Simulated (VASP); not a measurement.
OSZICAR of a VASP run on a graphene sheet over a four-layer Al slab (12 Al and 8 C atoms, with vacuum):

OSZICAR:
```
       N       E                     dE             d eps       ncg     rms          rms(c)
DAV:   1    -0.116330058548E+03   -0.11633E+03   -0.27939E-05   686   0.176E-02    0.568E-03
DAV:   2    -0.116330143683E+03   -0.85134E-04   -0.58800E-04   556   0.667E-02    0.215E-02
DAV:   3    -0.116330052541E+03    0.91141E-04   -0.38216E-04   621   0.537E-02    0.624E-04
DAV:   4    -0.116330052761E+03   -0.21969E-06   -0.23387E-06   551   0.454E-03
   1 F= -.12067264E+03 E0= -.12067423E+03  d E =0.478371E-02
```

**Question.** Which electronic solver shows in the log?

**Answer.** It is blocked Davidson (ALGO = Normal, or the opening steps of other solvers). The INCAR had ALGO = Normal.

**Question.** Can the final energy be trusted as converged?

**Answer.** The calculation finished and met its thresholds. It stopped with EDIFF = 1E-6, NELM = 100 (PBE GGA with D3 dispersion (Becke-Johnson damping), plane waves, VASP's PBE PAW potentials (set 64)).

The cell is a stack of two materials on one in-plane lattice.
